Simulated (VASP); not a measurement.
# BaZr2 (P3m1) in VASP: reference runs

Reference runs on BaZr2: the cell as given.

All numbers are computed with VASP 6.6.1; they aren't measurements. Logs are shortened: lines on timing, memory, paths and dates and some standing lists are left out, and cuts for length are marked.

**1. The crystal as given**

Symmetry: P3m1, No. 156, trigonal system. Conventional cell: a = 3.630 Å, b = 3.630 Å, c = 7.048 Å, α = 90.00°, β = 90.00°, γ = 120.00°. Around Ba (site symmetry 3m) lie 1 Zr at 3.04 Å. Zr (site symmetry 3m) has 3 Zr at 2.13 Å as nearest neighbours. Around Zr (site symmetry 3m) lie 3 Zr at 2.13 Å.

The cell was built by a generator and needn't be a form met in nature.

**2. Single point, PBE**

The input, INCAR:

```
SYSTEM = BaZr2
  PREC = Accurate
  ENCUT = 520
  EDIFF = 1E-7
  ISMEAR = -1
  SIGMA = 0.05
  LREAL = .False.
  LASPH = .True.
  NELM = 80
  ALGO = Normal
  ISIF = 2
  LWAVE = .False.
  LCHARG = .False.
  GGA = PE
  NBANDS = 24
```

The input, KPOINTS:

```
regular mesh
0
Gamma
  8 8 4
  0 0 0
```

The input, POSCAR:

```
BaZr2
1.0
    3.6302143100      0.0000000000      0.0000000000
   -1.8151071600      3.1438578200      0.0000000000
    0.0000000000      0.0000000000      7.0483977000
Ba Zr
1 2
Direct
    0.0000000000      0.0000000000      0.3468882900
    0.6666666700      0.3333333300      0.8580759300
    0.0000000000      0.0000000000      0.9149023900
```

Potentials or basis: VASP PAW PBE potentials, release 64 (Ba_sv, Zr_sv).

Launch:

```sh
$ cat potpaw_PBE.64/Ba_sv/POTCAR potpaw_PBE.64/Zr_sv/POTCAR > POTCAR
$ mpirun -np 1 vasp_std > vasp.out
```

OUTCAR:

```text
SYSTEM = BaZr2
   PREC = Accurate
   ENCUT = 520
   EDIFF = 1E-7
   ISMEAR = -1
   LREAL = .False.
   LASPH = .True.
   NELM = 80
   ISIF = 2
   GGA = PE

 ion  position               nearest neighbor table
   1  0.000  0.000  0.347-   3 3.04   3 4.00   2 4.03   2 4.03   2 4.03   2 4.17   2 4.17   2 4.17

   2  0.667  0.333  0.858-   3 2.13   3 2.13   3 2.13   1 4.03   1 4.03   1 4.03   1 4.17   1 4.17
                             1 4.17
   3  0.000  0.000  0.915-   2 2.13   2 2.13   2 2.13   1 3.04   1 4.00

  LATTYP: Found a hexagonal cell.
 ALAT       =     3.6302143100
 C/A-ratio  =     1.9415927265

  Lattice vectors:

 A1 = (   3.6302143100,   0.0000000000,   0.0000000000)
 A2 = (  -1.8151071600,   3.1438578200,   0.0000000000)
 A3 = (   0.0000000000,   0.0000000000,   7.0483977000)

Analysis of symmetry for initial positions (statically):
=====================================================================
 Subroutine PRICEL returns:
 Original cell was already a primitive cell.

 Routine SETGRP: Setting up the symmetry group for a
 hexagonal supercell.

 Subroutine GETGRP returns: Found  6 space group operations
 (whereof  6 operations were pure point group operations)
 out of a pool of 24 trial point group operations.

The static configuration has the point symmetry C_3v.

Analysis of symmetry for dynamics (positions and initial velocities):
=====================================================================
 Subroutine PRICEL returns:
 Original cell was already a primitive cell.

 Routine SETGRP: Setting up the symmetry group for a
 hexagonal supercell.

 Subroutine GETGRP returns: Found  6 space group operations
 (whereof  6 operations were pure point group operations)
 out of a pool of 24 trial point group operations.

The dynamic configuration has the point symmetry C_3v.

 Subroutine INISYM returns: Found  6 space group operations
 (whereof  6 operations are pure point group operations),
 and found     1 'primitive' translations

----------------------------------------------------------------------------------------

                                     Primitive cell

  volume of cell :      80.4425

  direct lattice vectors                    reciprocal lattice vectors
     3.630214310  0.000000000  0.000000000     0.275465831  0.159040272  0.000000000
[... 84 lines left out ...]
   LSORBIT =      F    spin-orbit coupling
   LASPH  =      T    aspherical Exc in radial PAW
   ENCUT  =  520.0 eV  38.22 Ry    6.18 a.u.   6.75  6.75 13.11*2*pi/ulx,y,z
   NELM   =     80;   NELMIN=  2; NELMDL= -5     # of ELM steps
   EDIFF  = 0.1E-06   stopping-criterion for ELM
   LREAL  =      F    real-space projection
   EDIFFG = 0.1E-05   stopping-criterion for IOM
   NSW    =      0    number of steps for IOM
   IBRION =     -1    ionic relax: 0-MD 1-quasi-New 2-CG
   NFREE  =      0    steps in history (QN), initial steepest desc. (CG)
   ISIF   =      2    stress and relaxation
   ISYM   =      2    0-nonsym 1-usesym 2-fastsym
   POTIM  = 0.5000    time-step for ionic-motion
   TEBEG  =    0.0;   TEEND  =   0.0 temperature during run
   PSTRESS=    0.0 pullay stress
   NELECT =      34.0000    total number of electrons
   NUPDOWN=      -1.0000    fix difference up-down
   EMIN   =  10.00;   EMAX   =-10.00  energy-range for DOS
   EFERMI =   0.00;   METHOD = LEGACY
   ISMEAR =    -1;   SIGMA  =   0.05  broadening in eV -4-tet -1-fermi 0-gaus
   EFERMI_NEDOS =   21; number of points for ismear=-14 and -15
   IALGO  =     38    algorithm
   IMIX   =      4    mixing-type and parameters
     AMIX     =   0.40;   BMIX     =  1.00
     AMIX_MAG =   1.60;   BMIX_MAG =  1.00
  volume/ion in A,a.u.               =      26.81       180.95
  Fermi-wavevector in a.u.,A,eV,Ry     =   1.228587  2.321693 20.536991  1.509426
  Thomas-Fermi vector in A             =   2.363507
   LORBIT       =      0    0 simple, 1 ext, 2 COOP (PROOUT), +10 PAW based schemes
   GGA     = PE    functional components
   LHFCALC =     F    Hartree Fock is set to
   AEXX    =    0.0000 exact exchange contribution
   IVDW    =     0    specifies the selected vdW correction
   LEPSILON=     F    determine dielectric tensor
   LRPA    =     F    only Hartree local field effects (RPA)
 non-spin polarized calculation
  energy-cutoff  :      520.00
  volume of cell :       80.44
 maximum number of plane-waves:      2198
 NGX is ok and might be reduce to    28
   NGX = 13   NGY = 13   NGZ = 27

 number of electron      34.0000000 magnetization

 Free energy of the ion-electron system (eV)
  ---------------------------------------------------
  ext. energy  EPLUGINS =         0.00000000
  ---------------------------------------------------
  free energy    TOTEN  =       -10.32153611 eV

  energy without entropy =      -10.29668578  energy(sigma->0) =      -10.30911094

 E-fermi :   6.7092     XC(G=0): -10.1059

 val. band max:        6.6881266577   @ k =   0.0000   0.2500   0.2500
 cond. band min:       6.7347870649   @ k =  -0.1250   0.3750   0.2500
 fundamental gap:      0.0466604072
 Fermi energy:         6.7092349999

 k-point     1 :       0.0000    0.0000    0.0000
  band No.  band energies     occupation
      1     -43.3686      2.00000
      2     -39.8087      2.00000
      3     -23.0389      2.00000
      4     -23.0389      2.00000
      5     -21.8960      2.00000
      6     -20.4741      2.00000
[... 637 lines left out ...]
     23       9.7801      0.00000
     24      10.7802      0.00000

 [... further k-points ...]

------------------------ aborting loop because EDIFF is reached ----------------------------------------

  FORCE on cell =-STRESS in cart. coord.  units (eV):
  Direction    XX          YY          ZZ          XY          YZ          ZX
  --------------------------------------------------------------------------------------
  -------------------------------------------------------------------------------------
  Total       23.8695810     23.8695811      2.0614842     -0.0000000     -0.0000000      0.0000000
  in kB      475.4116450    475.4116469     41.0586844     -0.0000008     -0.0000000      0.0000000
  external PRESSURE =     330.6273255 kB  Pullay stress =       0.0000000 kB

 VOLUME and BASIS-vectors are now :
 -----------------------------------------------------------------------------
  energy-cutoff  :      520.00
  volume of cell :       80.44
      direct lattice vectors                 reciprocal lattice vectors
     3.630214310  0.000000000  0.000000000     0.275465831  0.159040272  0.000000000
    -1.815107160  3.143857820  0.000000000     0.000000000  0.318080542  0.000000000
     0.000000000  0.000000000  7.048397700     0.000000000  0.000000000  0.141876217

 POSITION                                       TOTAL-FORCE (eV/Angst)
 -----------------------------------------------------------------------------------
      0.00000      0.00000      2.44501         0.000000      0.000000      0.421098
      1.81511      1.04795      6.04806        -0.000000      0.000000     -6.380140
      0.00000      0.00000      6.44860         0.000000      0.000000      5.959042
 -----------------------------------------------------------------------------------
    total drift:                               -0.000026      0.000015      0.000020

  FREE ENERGIE OF THE ION-ELECTRON SYSTEM (eV)
  ---------------------------------------------------
  free  energy   TOTEN  =       -10.3215361089 eV

  energy  without entropy=      -10.2966857790  energy(sigma->0) =      -10.30911094
```

OSZICAR:

```text
N       E                     dE             d eps       ncg     rms          rms(c)
DAV:   1     0.325087954423E+03    0.32509E+03   -0.17281E+04  1680   0.134E+03
DAV:   2     0.961121584840E+01   -0.31548E+03   -0.30540E+03  2008   0.380E+02
DAV:   3    -0.116230974514E+02   -0.21234E+02   -0.20872E+02  2880   0.802E+01
DAV:   4    -0.121223024953E+02   -0.49921E+00   -0.49494E+00  2256   0.126E+01
DAV:   5    -0.121303917936E+02   -0.80893E-02   -0.80852E-02  2496   0.148E+00    0.471E+01
DAV:   6    -0.112242213618E+02    0.90617E+00   -0.20820E+01  2264   0.135E+01    0.282E+01
DAV:   7    -0.116658928754E+02   -0.44167E+00   -0.20599E+01  2264   0.117E+01    0.144E+01
DAV:   8    -0.103697224203E+02    0.12962E+01   -0.31968E+00  2360   0.671E+00    0.177E+00
DAV:   9    -0.103216577972E+02    0.48065E-01   -0.30246E-01  2424   0.193E+00    0.506E-01
DAV:  10    -0.103216904232E+02   -0.32626E-04   -0.74578E-03  2320   0.513E-01    0.252E-01
DAV:  11    -0.103217004924E+02   -0.10069E-04   -0.44922E-03  2696   0.261E-01    0.890E-02
DAV:  12    -0.103215348579E+02    0.16563E-03   -0.10695E-03  2096   0.962E-02    0.238E-02
DAV:  13    -0.103215376353E+02   -0.27773E-05   -0.26339E-05  2208   0.354E-02    0.782E-03
DAV:  14    -0.103215363504E+02    0.12849E-05   -0.10554E-05  2256   0.997E-03    0.416E-03
DAV:  15    -0.103215361694E+02    0.18103E-06   -0.48234E-07  2112   0.489E-03    0.129E-03
DAV:  16    -0.103215361089E+02    0.60480E-07   -0.85135E-08  1432   0.192E-03
   1 F= -.10321536E+02 E0= -.10309111E+02  d E =-.248503E-01
```

Wall time 65 s (1 thread of AMD EPYC 7R13 (Zen 3), shared host); peak memory 0.2 GiB.

Results:

| Item | Value |
| --- | --- |
| Free energy | -10.3215 eV |
| Pressure | 33.1 GPa |
| Largest force | 6.380 eV/Å |
| Band gap on the k mesh | none (metal or under the smearing width) |

Forces in eV/Å, atoms in the order of the input:
```
Ba   0.000  0.000  0.421
Zr   0.000  0.000 -6.380
Zr   0.000  0.000  5.959
```

Caveat: the pressure on the cell as given is tens of GPa; forces of over 1 eV/Å show positions far from the minimum, so gaps and moduli don't describe the material at rest. The run has no spin-orbit coupling, so splittings on Ba are missing.
